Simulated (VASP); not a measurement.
Method: PBEsol GGA, VASP's PBE PAW potentials (set 64) (plane waves; VASP).

A VASP calculation is set up with these files.

File POSCAR:
```
ZnGeP2
1
   -2.7126813304     2.7126813304     5.3338180713
    2.7126813304    -2.7126813304     5.3338180713
    2.7126813304     2.7126813304    -5.3338180713
Zn Ge P
2 2 4
Direct
  1.0000000000   0.0000000000   0.0000000000
  0.7500000000   0.2500000000   0.5000000000
  0.5000000000   0.5000000000   0.0000000000
  0.2500000000   0.7500000000   0.5000000000
  0.8750000000   0.8728707456   0.4978707456
  0.1271292544   0.6250000000   0.0021292544
  0.3750000000   0.3771292544   0.5021292544
  0.6228707456   0.1250000000   0.9978707456
```

File KPOINTS:
```
Automatic mesh
0
Gamma
  5 5 5
0 0 0
```

**INCAR**
```
ENCUT = 400
PREC = Accurate
LCHARG = .False.
ALGO = Normal
LWAVE = .False.
SIGMA = 0.05   # width (eV)
EDIFF = 1E-6
GGA = PS   # PBEsol
ISIF = 3
NSW = 60
SYSTEM = ZnGeP2
NELM = 100
LMAXMIX = 4   # l cut-off of mixed one-centre charges
EDIFFG = -0.02   # ionic stop
IBRION = 2
LREAL = .False.   # projection in real space or not
LASPH = .True.
ISMEAR = 0   # Gaussian
```

POTCAR, in this order: Zn Ge_d P (PBE.64 set). Program: vasp_std.

Output of the run:

OSZICAR:
```
       N       E                     dE             d eps       ncg     rms          rms(c)
DAV:   1     0.609323347763E+03    0.60932E+03   -0.29126E+04  1827   0.271E+03
DAV:   2     0.690244597785E+02   -0.54030E+03   -0.52657E+03  1548   0.716E+02
DAV:   3    -0.325416775664E+02   -0.10157E+03   -0.10007E+03  1723   0.190E+02
DAV:   4    -0.388938407772E+02   -0.63522E+01   -0.63216E+01  1880   0.538E+01
DAV:   5    -0.390434465350E+02   -0.14961E+00   -0.14944E+00  1869   0.879E+00    0.109E+01
DAV:   6    -0.378256189726E+02    0.12178E+01   -0.38502E+00  2077   0.406E+01    0.750E+00
DAV:   7    -0.377772029572E+02    0.48416E-01   -0.25398E+00  1829   0.920E+00    0.336E+00
DAV:   8    -0.377566784211E+02    0.20525E-01   -0.96325E-02  1933   0.221E+00    0.133E+00
DAV:   9    -0.377521012789E+02    0.45771E-02   -0.30526E-02  1973   0.188E+00    0.176E-01
DAV:  10    -0.377520036513E+02    0.97628E-04   -0.37954E-03  1959   0.811E-01    0.963E-02
DAV:  11    -0.377521265026E+02   -0.12285E-03   -0.68577E-04  1864   0.207E-01    0.620E-02
DAV:  12    -0.377521565061E+02   -0.30004E-04   -0.64082E-05  1764   0.842E-02    0.184E-02
DAV:  13    -0.377521629018E+02   -0.63957E-05   -0.17666E-05  1792   0.247E-02    0.470E-03
DAV:  14    -0.377521632431E+02   -0.34131E-06   -0.22581E-06  1373   0.160E-02
   1 F= -.37752163E+02 E0= -.37752163E+02  d E =-.377522E+02
       N       E                     dE             d eps       ncg     rms          rms(c)
DAV:   1    -0.377572871094E+02   -0.51242E-02   -0.76234E-02  1941   0.377E+00    0.485E-01
DAV:   2    -0.377535077029E+02    0.37794E-02   -0.16114E-02  1840   0.219E+00    0.215E-01
DAV:   3    -0.377527073442E+02    0.80036E-03   -0.11433E-03  1922   0.409E-01    0.994E-02
DAV:   4    -0.377524701130E+02    0.23723E-03   -0.33271E-04  2114   0.131E-01    0.265E-02
DAV:   5    -0.377524645352E+02    0.55778E-05   -0.43468E-05  1781   0.712E-02    0.168E-02
DAV:   6    -0.377524616001E+02    0.29351E-05   -0.12408E-05  1829   0.264E-02    0.432E-03
DAV:   7    -0.377524614644E+02    0.13565E-06   -0.56509E-07   900   0.105E-02
   2 F= -.37752461E+02 E0= -.37752461E+02  d E =-.298221E-03
```

File OUTCAR:
```
------------------------ aborting loop because EDIFF is reached ----------------------------------------
  FORCE on cell =-STRESS in cart. coord.  units (eV):
  Direction    XX          YY          ZZ          XY          YZ          ZX
  --------------------------------------------------------------------------------------
  Total       -0.1091760     -0.1091760      0.0374390      0.0000000     -0.0000000      0.0000000
  in kB       -1.1112802     -1.1112802      0.3810842      0.0000000     -0.0000000      0.0000000
  external PRESSURE =      -0.6138254 kB  Pullay stress =       0.0000000 kB
  volume of cell :      157.40
      direct lattice vectors                 reciprocal lattice vectors
    -2.713635242  2.713635242  5.343810714     0.000000000  0.184254682  0.093566188
     2.713635242 -2.713635242  5.343810714     0.184254682  0.000000000  0.093566188
     2.713635242  2.713635242 -5.343810714     0.184254682  0.184254682  0.000000000
  FREE ENERGIE OF THE ION-ELECTRON SYSTEM (eV)
  ---------------------------------------------------
  free  energy   TOTEN  =       -37.7524614644 eV

  energy  without entropy=      -37.7524614644  energy(sigma->0) =      -37.75246146

 reached required accuracy - stopping structural energy minimisation
```
(Selected blocks of OUTCAR.)

### CONTCAR
```
ZnGeP2
   1.00000000000000
    -2.7136352424241306    2.7136352424241306    5.3438107135521147
     2.7136352424241306   -2.7136352424241306    5.3438107135521147
     2.7136352424241306    2.7136352424241306   -5.3438107135521147
  Zn              Ge              P
     2     2     4
Direct
     1.0000000000000000    0.0000000000000000    0.0000000000000000
     0.7500000000000000    0.2500000000000000    0.5000000000000000
     0.5000000000000000    0.5000000000000000    0.0000000000000000
     0.2500000000000000    0.7500000000000000    0.5000000000000000
     0.8750000000000000    0.8728547263930928    0.4978547263930928
     0.1271452736069072    0.6250000000000000    0.0021452736069072
     0.3750000000000000    0.3771452736069072    0.5021452736069072
     0.6228547263930928    0.1250000000000000    0.9978547263930928
```

The compound is ZnGeP2 in the chalcopyrite structure. This run relaxes it. Symmetry was kept, so distortions that lower it aren't found. The start is the result of an earlier pass.
